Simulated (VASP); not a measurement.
# Initial- and final-state core-level shifts of Ga2Au3

Aim: how the core levels of Ga2Au3 differ from atom to atom, with and without the screening of the hole.

Method: PBE; plane waves and PAW (Ga_d, Au), in the first sound run; inputs show where later runs differ, in VASP 6.6.1.

Most raw output is cut from this account.

## (1) The structure

The cell holds 20 atoms: 8 Ga and 12 Au. Its edges and angles: a = 5.883 Å, b = 5.883 Å, c = 23.607 Å, α = 90.0°, β = 90.0°, γ = 60.0°. It derives from Au. Overlayer: added Ga, how one layer, both faces. Regions: layer 1, 4 atoms (4 Ga); layer 2, 4 atoms (4 Au); layer 3, 4 atoms (4 Au); other layers, 8 atoms (4 Au and 4 Ga). Vacuum lies along c.

## (2) Relaxation

The free atoms are relaxed first inside the given cell, which is kept (ISIF = 0), since local probes depend on the positions.

INCAR reads:

```
SYSTEM = Ga2Au3
PREC = Normal
ENCUT = 330
EDIFF = 1E-05
NELM = 100
ISMEAR = 0
SIGMA = 0.1
LREAL = Auto
ALGO = Fast
GGA = PE
NBANDS = 146
LASPH = .TRUE.
LWAVE = .FALSE.
LCHARG = .FALSE.
KPAR = 2
NCORE = 4
IBRION = 2
NSW = 50
ISIF = 0
EDIFFG = -0.05
```

POSCAR reads:

```
Ga2Au3
1.0
    5.8831284195      0.0000000000      0.0000000000
    2.9415642097      5.0949386650      0.0000000000
    0.0000000000      0.0000000000     23.6071084793
Ga Au
8 12
Selective dynamics
Direct
    0.0000000000      0.0000000000      0.7034791450  T T T
    0.5000000000      0.0000000000      0.7034791450  T T T
    0.0000000000      0.5000000000      0.7034791450  T T T
    0.5000000000      0.5000000000      0.7034791450  T T T
    0.8333333330      0.3333333330      0.2965208550  T T T
    0.3333333330      0.3333333330      0.2965208550  T T T
    0.8333333330      0.8333333330      0.2965208550  T T T
    0.3333333330      0.8333333330      0.2965208550  T T T
    0.8333333330      0.3333333330      0.6017395720  T T T
    0.3333333330      0.3333333330      0.6017395720  T T T
    0.8333333330      0.8333333330      0.6017395720  T T T
    0.3333333330      0.8333333330      0.6017395720  T T T
    0.1666666670      0.1666666670      0.5000000000  F F F
    0.6666666670      0.1666666670      0.5000000000  F F F
    0.1666666670      0.6666666670      0.5000000000  F F F
    0.6666666670      0.6666666670      0.5000000000  F F F
    0.0000000000      0.0000000000      0.3982604280  T T T
    0.5000000000      0.0000000000      0.3982604280  T T T
    0.0000000000      0.5000000000      0.3982604280  T T T
    0.5000000000      0.5000000000      0.3982604280  T T T
```

KPOINTS reads:

```
Automatic mesh
0
Gamma
4 4 1
0 0 0
```

Potentials, in the order of the species: Ga_d and Au (PBE family, release 64).

On the command line:

```bash
$ mpirun -np 8 vasp_std
```

Run time: 42 s. Hardware: 8 MPI ranks of Intel Xeon Platinum 8488C (Sapphire Rapids), shared host; peak memory 1.6 GiB.

The run keeps the 12 symmetry operations of its start, so it cannot find a distortion of lower symmetry.

Step by step:

```tsv
step	energy less that of the first step (eV)	largest force (eV/Å)
1	0.0000	0.1050
2	-0.0054	0.0748
3	-0.0105	0.0431
```

The atoms that moved most (Å):

```tsv
atom	dx	dy	dz	length
Au12	0.000	0.000	0.012	0.012
Au11	0.000	0.000	0.012	0.012
Au10	0.000	0.000	0.012	0.012
Au9	0.000	0.000	0.012	0.012
Au20	0.000	0.000	-0.012	0.012
Au19	0.000	0.000	-0.012	0.012
Au18	0.000	0.000	-0.012	0.012
Au17	0.000	0.000	-0.012	0.012
```

The relaxed structure:

```xyz
20
Lattice="5.8831 0.0000 0.0000 2.9416 5.0949 0.0000 0.0000 0.0000 23.6071" Properties=species:S:1:pos:R:3
Ga    0.0000    0.0000   16.5991
Ga    2.9416    0.0000   16.5991
Ga    1.4708    2.5475   16.5991
Ga    4.4123    2.5475   16.5991
Ga    5.8831    1.6983    7.0080
Ga    2.9416    1.6983    7.0080
Ga    7.3539    4.2458    7.0080
Ga    4.4123    4.2458    7.0080
Au    5.8831    1.6983   14.2174
Au    2.9416    1.6983   14.2174
Au    7.3539    4.2458   14.2174
Au    4.4123    4.2458   14.2174
Au    1.4708    0.8492   11.8036
Au    4.4123    0.8492   11.8036
Au    2.9416    3.3966   11.8036
Au    5.8831    3.3966   11.8036
Au    0.0000    0.0000    9.3897
Au    2.9416    0.0000    9.3897
Au    1.4708    2.5475    9.3897
Au    4.4123    2.5475    9.3897
```

Numbers from this step:

| Property | Result |
| --- | --- |
| free energy (TOTEN) | -61.2327 eV |
| energy at zero smearing | -61.2013 eV |
| Fermi energy | 1.787 eV |

The forces on the free atoms are under 0.05 eV/Å.

## (3) Initial state

The cell without a hole gives, with ICORELEVEL = 1, the Kohn-Sham core levels of the initial state.

INCAR reads:

```
SYSTEM = Ga2Au3
PREC = Normal
ENCUT = 330
EDIFF = 1E-05
NELM = 120
ISMEAR = 0
SIGMA = 0.1
LREAL = Auto
ALGO = Fast
GGA = PE
NBANDS = 146
LASPH = .TRUE.
LORBIT = 11
LWAVE = .FALSE.
LCHARG = .FALSE.
KPAR = 2
NCORE = 4
ICORELEVEL = 1
ISIF = 0
LVHAR = .TRUE.
```

POSCAR reads:

```
Ga2Au3
1.0
    5.8831284195      0.0000000000      0.0000000000
    2.9415642097      5.0949386650      0.0000000000
    0.0000000000      0.0000000000     23.6071084793
Ga Au
8 12
Direct
    0.0000000000      0.0000000000      0.7031397256
    0.5000000000      0.0000000000      0.7031397256
    0.0000000000      0.5000000000      0.7031397256
    0.5000000000      0.5000000000      0.7031397256
    0.8333333330      0.3333333330      0.2968602744
    0.3333333330      0.3333333330      0.2968602744
    0.8333333330      0.8333333330      0.2968602744
    0.3333333330      0.8333333330      0.2968602744
    0.8333333330      0.3333333330      0.6022518595
    0.3333333330      0.3333333330      0.6022518595
    0.8333333330      0.8333333330      0.6022518595
    0.3333333330      0.8333333330      0.6022518595
    0.1666666670      0.1666666670      0.5000000000
    0.6666666670      0.1666666670      0.5000000000
    0.1666666670      0.6666666670      0.5000000000
    0.6666666670      0.6666666670      0.5000000000
    0.0000000000      0.0000000000      0.3977481405
    0.5000000000      0.0000000000      0.3977481405
    0.0000000000      0.5000000000      0.3977481405
    0.5000000000      0.5000000000      0.3977481405
```

KPOINTS is that of step 2.

On the command line:

```bash
$ mpirun -np 8 vasp_std
```

It took 25 s on 8 MPI ranks; peak memory 1.5 GiB; 3.1 min of CPU time.

These are scalar-relativistic Kohn-Sham levels of the ground state, with no core hole, so they are not binding energies.

This step gave:

| Property | Result |
| --- | --- |
| Fermi energy | 1.786 eV |

The two shallowest core shells; atoms whose shallowest level rounds to another's at 0.01 eV are left out. Core levels, by row:

```tsv
atom	shell	level below the Fermi level (eV)
Ga1	3s	143.6
Ga1	3p	94.32
Au9	4f	78.75
Au9	5p	57.05
Au13	4f	78.37
Au13	5p	56.69
```

## (4) Core hole, atom Ga4, shell 2p

This step: final-state core hole with the electron kept at the Fermi level, PBE; plane waves and PAW (Ga_d, Ga_d, Au) (VASP 6.6.1).

A core electron of Ga4 (2p) is moved to the Fermi level; this atom comes first in POSCAR as a species of its own.

Changes to INCAR since step 3:

```diff
@@ -12,3 +12,2 @@
 LASPH = .TRUE.
-LORBIT = 11
 LWAVE = .FALSE.
@@ -17,4 +16,7 @@
 NCORE = 4
-ICORELEVEL = 1
+ICORELEVEL = 2
+CLNT = 1
+CLN = 2
+CLL = 1
+CLZ = 1
 ISIF = 0
-LVHAR = .TRUE.
```

Changes to POSCAR since step 3:

```diff
@@ -5,5 +5,6 @@
     0.0000000000      0.0000000000     23.6071084793
-Ga Au
-8 12
+Ga Ga Au
+1 7 12
 Direct
+    0.5000000000      0.5000000000      0.7031397256
     0.0000000000      0.0000000000      0.7031397256
@@ -11,3 +12,2 @@
     0.0000000000      0.5000000000      0.7031397256
-    0.5000000000      0.5000000000      0.7031397256
     0.8333333330      0.3333333330      0.2968602744
```

KPOINTS is that of step 3.

Potentials, in the order of the species: Ga_d, Ga_d and Au (PBE family, release 64).

On the command line:

```bash
$ mpirun -np 8 vasp_std
```

Elapsed: 26 s, on 8 MPI ranks; peak memory 1.6 GiB.

This run has no spin polarisation.

This step gave:

```
free energy (TOTEN)     : -435.0318 eV
energy at zero smearing : -434.9917 eV
Fermi energy            : 1.799 eV
```

This is the reference for holes on Ga.

## (5) Core hole, atom Ga3, shell 2p

The same hole on the next atom.

INCAR is that of step 4.

Changes to POSCAR since step 4:

```diff
@@ -8,6 +8,6 @@
 Direct
-    0.5000000000      0.5000000000      0.7031397256
+    0.0000000000      0.5000000000      0.7031397256
     0.0000000000      0.0000000000      0.7031397256
     0.5000000000      0.0000000000      0.7031397256
-    0.0000000000      0.5000000000      0.7031397256
+    0.5000000000      0.5000000000      0.7031397256
     0.8333333330      0.3333333330      0.2968602744
```

KPOINTS is that of step 4.

On the command line:

```bash
$ mpirun -np 8 vasp_std
```

It took 26 s on 8 MPI ranks; peak memory 1.6 GiB; 3.2 min of CPU time.

Against the hole on Ga4 the energy differs by -0.00 eV.

## (6) Core hole, atom Au9, shell 4f

This step: final-state core hole with the electron kept at the Fermi level, PBE; plane waves and PAW (Au, Ga_d, Au) (VASP 6.6.1).

System of this step: Ga2Au3. The cell holds 20 atoms: 12 Au and 8 Ga. Its edges and angles: a = 5.883 Å, b = 5.883 Å, c = 23.607 Å, α = 90.0°, β = 90.0°, γ = 60.0°. It derives from Au. Overlayer: added Ga, how one layer, both faces. Vacuum lies along c.

A core electron of Au9 (4f) is moved to the Fermi level; this atom comes first in POSCAR as a species of its own.

Changes to INCAR since step 5:

```diff
@@ -18,4 +18,4 @@
 CLNT = 1
-CLN = 2
-CLL = 1
+CLN = 4
+CLL = 3
 CLZ = 1
```

Changes to POSCAR since step 5:

```diff
@@ -5,8 +5,9 @@
     0.0000000000      0.0000000000     23.6071084793
-Ga Ga Au
-1 7 12
+Au Ga Au
+1 8 11
 Direct
-    0.0000000000      0.5000000000      0.7031397256
+    0.8333333330      0.3333333330      0.6022518595
     0.0000000000      0.0000000000      0.7031397256
     0.5000000000      0.0000000000      0.7031397256
+    0.0000000000      0.5000000000      0.7031397256
     0.5000000000      0.5000000000      0.7031397256
@@ -16,3 +17,2 @@
     0.3333333330      0.8333333330      0.2968602744
-    0.8333333330      0.3333333330      0.6022518595
     0.3333333330      0.3333333330      0.6022518595
```

KPOINTS is that of step 5.

The projector-augmented-wave data sets are Au, Ga_d and Au (PBE family, release 64).

On the command line:

```bash
$ mpirun -np 8 vasp_std
```

It took 25 s on 8 MPI ranks; peak memory 1.6 GiB; 3.1 min of CPU time.

This is the reference for holes on Au.

## (7) Core hole, atom Au13, shell 4f

INCAR is that of step 6.

Changes to POSCAR since step 6:

```diff
@@ -8,3 +8,3 @@
 Direct
-    0.8333333330      0.3333333330      0.6022518595
+    0.1666666670      0.1666666670      0.5000000000
     0.0000000000      0.0000000000      0.7031397256
@@ -17,2 +17,3 @@
     0.3333333330      0.8333333330      0.2968602744
+    0.8333333330      0.3333333330      0.6022518595
     0.3333333330      0.3333333330      0.6022518595
@@ -20,3 +21,2 @@
     0.3333333330      0.8333333330      0.6022518595
-    0.1666666670      0.1666666670      0.5000000000
     0.6666666670      0.1666666670      0.5000000000
```

KPOINTS is that of step 6.

On the command line:

```bash
$ mpirun -np 8 vasp_std
```

It took 24 s on 8 MPI ranks; peak memory 1.6 GiB.

Against the hole on Au9 the energy differs by -0.30 eV.

## (8) Summary

This step: core-level shifts, PBE; plane waves and PAW (VASP 6.6.1).

This step runs nothing: it gathers the runs above.

A positive shift is a higher binding energy. Cost is wall time times ranks on a shared host. Core-level shifts:

```tsv
atom	region	shell	Kohn-Sham level below the Fermi level (eV)	initial-state shift (eV)	final-state shift (eV)	shifts are from	cost (core minutes)
Ga4	layer 1	2p	1094	0	0	Ga4	3.47
Ga3	layer 1	2p	1094	0	-3.09e-6	Ga4	3.47
Au9	layer 2	4f	78.75	0	0	Au9	3.33
Au13	layer 3	4f	78.37	-0.3869	-0.3024	Au9	3.2
```

## (9) Summary of results

```
Au13 4f (layer 3), from Au9 : initial state -0.39 eV, final state -0.30 eV
```

In words: Against Au9, Au13 is shifted by -0.39 eV in the initial state and by -0.30 eV with the hole (energies extrapolated to zero smearing). Ga3 has the level of the reference atom in both states, as equivalent sites do. Only these atoms were given a hole, so other sites aren't ranked. The difference of the two pictures holds the screening of the hole, but also the cell's limits: holes repeat 5.9 Å apart, and the electron from the core stays in the cell. Cell size, mesh and smearing weren't varied between the hole runs, and no dipole correction was applied to the slab. The other core electrons are frozen, spin-orbit splitting and multiplets are absent, and only shifts between atoms of one element are meaningful. Not tabulated here, as repeats of values shown or as unfit to read for their mesh, reference level or band range: core levels (core hole).

[Lines on the potential files, build, host, timing and source positions are cut from VASP's logs without a mark.]

[Logs are printed without paths, hosts, clocks, repeated set-up lines and the standing remarks that a program may print on its own settings, such as how far it seeks lower states.]

[Hosts, paths, dates, database ids (printed as entryN), source tags and the programs' standing remarks are cut or masked in the printed files.]
